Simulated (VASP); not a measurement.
# VBr3 (Pm-3m) in VASP: single point with PBEsol

Aim: the single point of VBr3 with PBEsol.

All numbers are computed with VASP 6.6.1; they aren't measurements. Logs are shortened: lines on timing, memory, paths and dates and some standing lists are left out, and cuts for length are marked.

**1. The cell of the first run**

The structure is cubic, space group Pm-3m (No. 221). Conventional cell: a = 4.995 Å, b = 4.995 Å, c = 4.995 Å, α = 90.00°, β = 90.00°, γ = 90.00°. V (site symmetry m-3m) has 6 Br at 2.50 Å within 3.3 Å. Within 3.3 Å of Br (site symmetry 4/mmm) lie 2 V at 2.50 Å.

**2. Single point, PBEsol, collinear spin, ferromagnetic start**

File POSCAR:

```
VBr3
1.0
    4.9953651110      0.0000000000      0.0000000000
    0.0000000000      4.9953651110      0.0000000000
    0.0000000000      0.0000000000      4.9953651110
V Br
1 3
Direct
    0.0000000000      0.0000000000      0.0000000000
    0.5000000000      0.0000000000      0.0000000000
    0.0000000000      0.0000000000      0.5000000000
    0.0000000000      0.5000000000      0.0000000000
```

File INCAR.step1:

```
PREC = Accurate
ENCUT = 520
EDIFF = 1E-6
ISMEAR = 0
SIGMA = 0.05
LREAL = F
LASPH = T
NELM = 150
ALGO = Normal
ISIF = 2
LWAVE = F
LCHARG = T
ISPIN = 2
MAGMOM = 1.92 0 0 0
LMAXMIX = 4
GGA = PS
NBANDS = 29
```

File KPOINTS.step1:

```
Automatic mesh
0
Gamma
  6 6 6
```

File INCAR.step2:

```
PREC = Accurate
ENCUT = 520
EDIFF = 1E-6
ISMEAR = -5
SIGMA = 0.05
LREAL = F
LASPH = T
NELM = 150
ALGO = Normal
ISIF = 2
LWAVE = F
LCHARG = F
ISPIN = 2
MAGMOM = 1.92 0 0 0
LORBIT = 11
LMAXMIX = 4
GGA = PS
NEDOS = 1001
ICHARG = 11
```

File KPOINTS.step2:

```
Automatic mesh
0
Gamma
  9 9 9
```

Potentials or basis: VASP PAW PBE potentials, release 64 (V_sv, Br).

Run with:

```sh
> cat potpaw_PBE.64/V_sv/POTCAR potpaw_PBE.64/Br/POTCAR > POTCAR
> cp INCAR.step1 INCAR
> cp KPOINTS.step1 KPOINTS
> mpirun -np 1 vasp_std > vasp.out
> cp INCAR.step2 INCAR
> cp KPOINTS.step2 KPOINTS
> mpirun -np 1 vasp_std > vasp.out
```

OUTCAR:

```text
PREC = Accurate
   ENCUT = 520
   EDIFF = 1E-6
   ISMEAR = -5
   LREAL = F
   LASPH = T
   NELM = 150
   ISIF = 2
   ISPIN = 2
   LORBIT = 11
   GGA = PS
   ICHARG = 11

 ion  position               nearest neighbor table
   1  0.000  0.000  0.000-   2 2.50   3 2.50   4 2.50   3 2.50   4 2.50   2 2.50
   2  0.500  0.000  0.000-   1 2.50   1 2.50
   3  0.000  0.000  0.500-   1 2.50   1 2.50
   4  0.000  0.500  0.000-   1 2.50   1 2.50

  LATTYP: Found a simple cubic cell.
 ALAT       =     4.9953651110

  Lattice vectors:

 A1 = (   4.9953651110,   0.0000000000,   0.0000000000)
 A2 = (   0.0000000000,   4.9953651110,   0.0000000000)
 A3 = (   0.0000000000,   0.0000000000,   4.9953651110)

Analysis of symmetry for initial positions (statically):
=====================================================================
 Subroutine PRICEL returns:
 Original cell was already a primitive cell.

 Routine SETGRP: Setting up the symmetry group for a
 simple cubic supercell.

 Subroutine GETGRP returns: Found 48 space group operations
 (whereof 48 operations were pure point group operations)
 out of a pool of 48 trial point group operations.

The static configuration has the point symmetry O_h .

Analysis of symmetry for dynamics (positions and initial velocities):
=====================================================================
 Subroutine PRICEL returns:
 Original cell was already a primitive cell.

 Routine SETGRP: Setting up the symmetry group for a
 simple cubic supercell.

 Subroutine GETGRP returns: Found 48 space group operations
 (whereof 48 operations were pure point group operations)
 out of a pool of 48 trial point group operations.

The dynamic configuration has the point symmetry O_h .

Analysis of structural, dynamic, and magnetic symmetry:
=====================================================================
 Subroutine PRICEL returns:
 Original cell was already a primitive cell.

 Routine SETGRP: Setting up the symmetry group for a
 simple cubic supercell.

 Subroutine GETGRP returns: Found 48 space group operations
 (whereof 48 operations were pure point group operations)
 out of a pool of 48 trial point group operations.

The overall configuration has the point symmetry O_h .

 Subroutine INISYM returns: Found 48 space group operations
 (whereof 48 operations are pure point group operations),
 and found     1 'primitive' translations

----------------------------------------------------------------------------------------

                                     Primitive cell

  volume of cell :     124.6527

  direct lattice vectors                    reciprocal lattice vectors
     4.995365111  0.000000000  0.000000000     0.200185568  0.000000000  0.000000000
     0.000000000  4.995365111  0.000000000     0.000000000  0.200185568  0.000000000
     0.000000000  0.000000000  4.995365111     0.000000000  0.000000000  0.200185568

  length of vectors
     4.995365111  4.995365111  4.995365111     0.200185568  0.200185568  0.200185568

  position of ions in fractional coordinates (direct lattice)
     0.000000000  0.000000000  0.000000000
     0.500000000  0.000000000  0.000000000
     0.000000000  0.000000000  0.500000000
     0.000000000  0.500000000  0.000000000

  ion indices of the primitive-cell ions
   primitive index   ion index
                 1           1
                 2           2
                 3           3
                 4           4

----------------------------------------------------------------------------------------

 KPOINTS: Automatic mesh

Automatic generation of k-mesh.
 Grid dimensions read from file:
 generate k-points for:    9    9    9

 Generating k-lattice:

  Cartesian coordinates                     Fractional coordinates (reciprocal lattice)
     0.022242841  0.000000000  0.000000000     0.111111111  0.000000000  0.000000000
     0.000000000  0.022242841  0.000000000     0.000000000  0.111111111  0.000000000
     0.000000000  0.000000000  0.022242841     0.000000000  0.000000000  0.111111111

  Length of vectors
     0.022242841  0.022242841  0.022242841

  Shift w.r.t. Gamma in fractional coordinates (k-lattice)
     0.000000000  0.000000000  0.000000000

 TETIRR: Found    353 inequivalent tetrahedra from     4374

 Subroutine IBZKPT returns following result:
 ===========================================

 Found     35 irreducible k-points:

 Following reciprocal coordinates:
            Coordinates               Weight
  0.000000  0.000000  0.000000      1.000000
  0.111111  0.000000  0.000000      6.000000
  0.222222  0.000000  0.000000      6.000000
  0.333333  0.000000  0.000000      6.000000
  0.444444  0.000000  0.000000      6.000000
  0.111111  0.111111  0.000000     12.000000
[... 16 lines left out ...]
  0.333333  0.333333  0.111111     24.000000
  0.444444  0.333333  0.111111     48.000000
 [... further k-points ...]
   k-points           NKPTS =     35   k-points in BZ     NKDIM =     35   number of bands    NBANDS=     22
   number of dos      NEDOS =   1001   number of ions     NIONS =      4
   total plane-waves  NPLWV =  64000
   dimension x,y,z NGX =    40 NGY =   40 NGZ =   40
   dimension x,y,z NGXF=    80 NGYF=   80 NGZF=   80
   ions per type =               1   3
   NGX,Y,Z   is equivalent  to a cutoff of  13.31, 13.31, 13.31 a.u.
   NGXF,Y,Z  is equivalent  to a cutoff of  26.62, 26.62, 26.62 a.u.
 SYSTEM =  unknown system
   PREC   = accura    normal or accurate (medium, high low for compatibility)
   ISTART =      0    job   : 0-new  1-cont  2-samecut
   ICHARG =     11    charge: 1-file 2-atom 10-const
   ISPIN  =      2    spin polarized calculation?
   LNONCOLLINEAR =      F non collinear calculations
   LSORBIT =      F    spin-orbit coupling
   LASPH  =      T    aspherical Exc in radial PAW
   ENCUT  =  520.0 eV  38.22 Ry    6.18 a.u.   9.29  9.29  9.29*2*pi/ulx,y,z
   NELM   =    150;   NELMIN=  2; NELMDL=  0     # of ELM steps
   EDIFF  = 0.1E-05   stopping-criterion for ELM
   LREAL  =      F    real-space projection
   EDIFFG = 0.1E-04   stopping-criterion for IOM
   NSW    =      0    number of steps for IOM
   IBRION =     -1    ionic relax: 0-MD 1-quasi-New 2-CG
   NFREE  =      0    steps in history (QN), initial steepest desc. (CG)
   ISIF   =      2    stress and relaxation
   ISYM   =      2    0-nonsym 1-usesym 2-fastsym
   POTIM  = 0.5000    time-step for ionic-motion
   TEBEG  =    0.0;   TEEND  =   0.0 temperature during run
   PSTRESS=    0.0 pullay stress
   NELECT =      34.0000    total number of electrons
   NUPDOWN=      -1.0000    fix difference up-down
   EMIN   =  10.00;   EMAX   =-10.00  energy-range for DOS
   EFERMI =   0.00;   METHOD = LEGACY
   ISMEAR =    -5;   SIGMA  =   0.05  broadening in eV -4-tet -1-fermi 0-gaus
   EFERMI_NEDOS =   21; number of points for ismear=-14 and -15
   IALGO  =     38    algorithm
   IMIX   =      4    mixing-type and parameters
     AMIX     =   0.40;   BMIX     =  1.00
     AMIX_MAG =   1.60;   BMIX_MAG =  1.00
  volume/ion in A,a.u.               =      31.16       210.30
  Fermi-wavevector in a.u.,A,eV,Ry     =   1.061697  2.006316 15.336493  1.127200
  Thomas-Fermi vector in A             =   2.197122
   LORBIT       =     11    0 simple, 1 ext, 2 COOP (PROOUT), +10 PAW based schemes
   GGA     = PS    functional components
   LHFCALC =     F    Hartree Fock is set to
   AEXX    =    0.0000 exact exchange contribution
   IVDW    =     0    specifies the selected vdW correction
   LEPSILON=     F    determine dielectric tensor
   LRPA    =     F    only Hartree local field effects (RPA)
 spin polarized calculation
 Fermi weights with tetrahedron method with Bloechl corrections
  energy-cutoff  :      520.00
  volume of cell :      124.65
 maximum number of plane-waves:      3407
 NGX is ok and might be reduce to    40

 number of electron      33.9999984 magnetization       1.9999740

 Free energy of the ion-electron system (eV)
  ---------------------------------------------------
  ext. energy  EPLUGINS =         0.00000000
  ---------------------------------------------------
  free energy    TOTEN  =       -17.48141838 eV

  energy without entropy =      -17.48141838  energy(sigma->0) =      -17.48141838

 E-fermi :   0.9689     XC(G=0):  -8.0267

 val. band max:        0.9371953104   @ k =   0.3333   0.3333   0.2222
 cond. band min:       0.9515419522   @ k =   0.2222   0.1111   0.0000
 fundamental gap:      0.0143466418
 Fermi energy:         0.9688887275

 spin component 1

 k-point     1 :       0.0000    0.0000    0.0000
  band No.  band energies     occupation
      1     -64.4301      1.00000
      2     -38.3843      1.00000
      3     -38.3843      1.00000
      4     -38.3843      1.00000
      5     -14.5194      1.00000
      6     -13.5142      1.00000
[... 14 lines left out ...]
     21       0.7741      0.60500
     22       4.5219      0.00000

 k-point     2 :       0.1111    0.0000    0.0000
  band No.  band energies     occupation
      1     -64.4301      1.00000
      2     -38.3844      1.00000
      3     -38.3843      1.00000
      4     -38.3843      1.00000
      5     -14.4911      1.00000
      6     -13.5303      1.00000
[... 14 lines left out ...]
     21       1.0656      0.02267
     22       4.7620      0.00000
[... 523 lines left out ...]
     21       3.1844      0.00000
     22       7.1489      0.00000

 k-point    24 :       0.4444    0.3333    0.1111
  band No.  band energies     occupation
      1     -64.4302      1.00000
      2     -38.3852      1.00000
      3     -38.3849      1.00000
      4     -38.3843      1.00000
      5     -13.9892      1.00000
      6     -13.6924      1.00000
[... 14 lines left out ...]
     21       3.5252      0.00000
     22       7.7109      0.00000

 [... further k-points ...]

 spin component 2

 k-point     1 :       0.0000    0.0000    0.0000
  band No.  band energies     occupation
      1     -62.5614      1.00000
      2     -36.5388      1.00000
      3     -36.5388      1.00000
      4     -36.5388      1.00000
      5     -14.4958      1.00000
      6     -13.5137      1.00000
[... 14 lines left out ...]
     21       1.9264      0.00000
     22       5.2523      0.00000

 k-point     2 :       0.1111    0.0000    0.0000
  band No.  band energies     occupation
      1     -62.5614      1.00000
      2     -36.5390      1.00000
      3     -36.5388      1.00000
      4     -36.5388      1.00000
      5     -14.4681      1.00000
      6     -13.5298      1.00000
[... 14 lines left out ...]
     21       2.1433      0.00000
     22       5.4597      0.00000
[... 523 lines left out ...]
     21       4.0807      0.00000
     22       7.5769      0.00000

 k-point    24 :       0.4444    0.3333    0.1111
  band No.  band energies     occupation
      1     -62.5614      1.00000
      2     -36.5401      1.00000
      3     -36.5397      1.00000
      4     -36.5389      1.00000
      5     -13.9774      1.00000
      6     -13.6917      1.00000
[... 14 lines left out ...]
     21       4.4147      0.00000
     22       7.7976      0.00000

 [... further k-points ...]

------------------------ aborting loop because EDIFF is reached ----------------------------------------

  FORCE on cell =-STRESS in cart. coord.  units (eV):
  Direction    XX          YY          ZZ          XY          YZ          ZX
  --------------------------------------------------------------------------------------
  -------------------------------------------------------------------------------------
  Total        0.2248126      0.2248126      0.2248126     -0.0000000      0.0000000      0.0000000
  in kB        2.8895458      2.8895458      2.8895458     -0.0000000      0.0000000      0.0000000
  external PRESSURE =       2.8895458 kB  Pullay stress =       0.0000000 kB

 VOLUME and BASIS-vectors are now :
 -----------------------------------------------------------------------------
  energy-cutoff  :      520.00
  volume of cell :      124.65
      direct lattice vectors                 reciprocal lattice vectors
     4.995365111  0.000000000  0.000000000     0.200185568  0.000000000  0.000000000
     0.000000000  4.995365111  0.000000000     0.000000000  0.200185568  0.000000000
     0.000000000  0.000000000  4.995365111     0.000000000  0.000000000  0.200185568

 POSITION                                       TOTAL-FORCE (eV/Angst)
 -----------------------------------------------------------------------------------
      0.00000      0.00000      0.00000         0.000000      0.000000      0.000000
      2.49768      0.00000      0.00000         0.000000      0.000000      0.000000
      0.00000      0.00000      2.49768         0.000000      0.000000      0.000000
      0.00000      2.49768      0.00000         0.000000      0.000000      0.000000
 -----------------------------------------------------------------------------------
    total drift:                               -0.000000     -0.000000     -0.000000

  FREE ENERGIE OF THE ION-ELECTRON SYSTEM (eV)
  ---------------------------------------------------
  free  energy   TOTEN  =       -17.4814183821 eV

  energy  without entropy=      -17.4814183821  energy(sigma->0) =      -17.48141838

 total charge

# of ion       s       p       d       tot
------------------------------------------
    1        2.190   6.148   2.981  11.319
    2        1.599   3.248   0.020   4.867
    3        1.599   3.248   0.020   4.867
    4        1.599   3.248   0.020   4.867
--------------------------------------------------
tot          6.988  15.891   3.040  25.920

 magnetization (x)

# of ion       s       p       d       tot
------------------------------------------
    1        0.014   0.010   1.839   1.863
    2       -0.000  -0.025   0.007  -0.018
    3       -0.000  -0.025   0.007  -0.018
    4       -0.000  -0.025   0.007  -0.018
--------------------------------------------------
tot          0.012  -0.066   1.861   1.808
```

Run time: 3.2 min. Hardware: 1 thread of Intel Xeon Platinum 8488C (Sapphire Rapids), shared host; peak memory 0.36 GiB.

Results:

| Item | Value |
| --- | --- |
| Net moment | 2.00 μB per cell |
| Site moments | V +1.86; Br -0.02 μB |
| Valence electrons inside the program's atomic spheres | V 11.32; Br 4.87 |

Caveat: the PAW data sets were made with another functional, which shifts forces and pressure a little; semilocal functionals often make such compounds metallic where correlation or magnetic order opens a gap, which also shifts bond lengths; tetrahedron occupations give inexact forces and stress in metals.
